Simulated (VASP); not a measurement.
# GeHIClF: constrained RPA: how the levels kept from screening move one pair's Coulomb integrals

GeHIClF, molecule in box, 5 atoms in the cell. PBE, constrained RPA for the effective Coulomb interaction; PAW potentials F_GW, Ge_d_GW, Cl_GW, I_GW, H_GW (PBE set).

Room added around the molecule (Å): 8; Target states: HOMO and LUMO; Empty bands asked for: 366; Cutoff of the response function (eV): 80.

## Input

INCAR.step1:
```
SYSTEM = GeHIClF
ALGO = Normal
EDIFF = 1E-7
ENCUT = 490
GGA = PE
ISMEAR = -1
LASPH = .True.
LCHARG = .False.
LWAVE = .True.
NELM = 150
PREC = Accurate
SIGMA = 0.02
```

INCAR.step2, as INCAR.step1 but for:
```
- NELM = 150
+ LOPTICS = .True.
+ NBANDS = 384
+ NELM = 40
+ NELMIN = 12
```

INCAR.step3:
```
SYSTEM = GeHIClF
ALGO = CRPA
ENCUT = 490
ENCUTGW = 80
GGA = PE
ISMEAR = -1
LASPH = .True.
LCHARG = .False.
LOCALIZED_BASIS = BLOCH
LWAVE = .False.
NBANDS = 384
NTARGET_STATES = 18 19
PREC = Accurate
PRECFOCK = Fast
SIGMA = 0.02
```

INCAR.step4, as INCAR.step3 but for:
```
+ NCRPA_BANDS = 18 19
```

INCAR.step5 to INCAR.step6 change the same tag again: NCRPA_BANDS = 17 18 19 20, 16 17 18 19 20 21.

KPOINTS:
```
k-points
0
Gamma
  1 1 1
```

POSCAR:
```
GeHIClF
1.0
   10.7300000000      0.0000000000      0.0000000000
    0.0000000000     10.7800000000      0.0000000000
    0.0000000000      0.0000000000     10.5200000000
F Ge Cl I H
1 1 1 1 1
Direct
    0.4503588000      0.6288636400      0.6197861200
    0.5292497700      0.5194851600      0.5312785200
    0.6155684900      0.6182977700      0.3802138800
    0.3728937600      0.3711363600      0.4482271900
    0.6271062400      0.4592532400      0.6167347900
```

Commands (each step's output is kept before the next begins):
```
cat potpaw_PBE.64/F_GW/POTCAR potpaw_PBE.64/Ge_d_GW/POTCAR potpaw_PBE.64/Cl_GW/POTCAR potpaw_PBE.64/I_GW/POTCAR potpaw_PBE.64/H_GW/POTCAR > POTCAR
cp INCAR.step1 INCAR
mpirun -np 4 vasp_std > vasp.out
cp INCAR.step2 INCAR
mpirun -np 4 vasp_std > vasp.out
cp INCAR.step3 INCAR
mpirun -np 4 vasp_std > vasp.out
rm WFULL*.tmp
cp INCAR.step4 INCAR
mpirun -np 4 vasp_std > vasp.out
rm WFULL*.tmp
cp INCAR.step5 INCAR
mpirun -np 4 vasp_std > vasp.out
rm WFULL*.tmp
cp INCAR.step6 INCAR
mpirun -np 4 vasp_std > vasp.out
```

## Result

- Smallest screened Coulomb mean in the table (eV): 6.04
- Largest (eV): 6.14

The same integrals with different levels kept from screening:

| Transitions left out of the screening | Number of target states | Screened Coulomb mean (eV) | Screened exchange between states (eV) | Bare exchange between states (eV) |
|---|---|---|---|---|
| nothing | 2 | 6.04 | 0.17 | 0.31 |
| HOMO and LUMO (bands 18 to 19) | 2 | 6.05 | 0.20 | 0.31 |
| HOMO-1 to LUMO+1 (bands 17 to 20) | 2 | 6.07 | 0.20 | 0.31 |
| HOMO-2 to LUMO+2 (bands 16 to 21) | 2 | 6.14 | 0.20 | 0.31 |

Target levels:

| Band | Energy (eV) | Occupation |
|---|---|---|
| 18 | -6.49 | 1.00 |
| 19 | -2.28 | 0.00 |

Limits: another level lies only 0.05 eV from the targets, so small changes of the settings can swap it in.

VASP 6.6.1 took 220 s on 4 cores (Intel Xeon Platinum 8259CL @ 2.50GHz (Skylake/Cascade Lake)), a shared host.
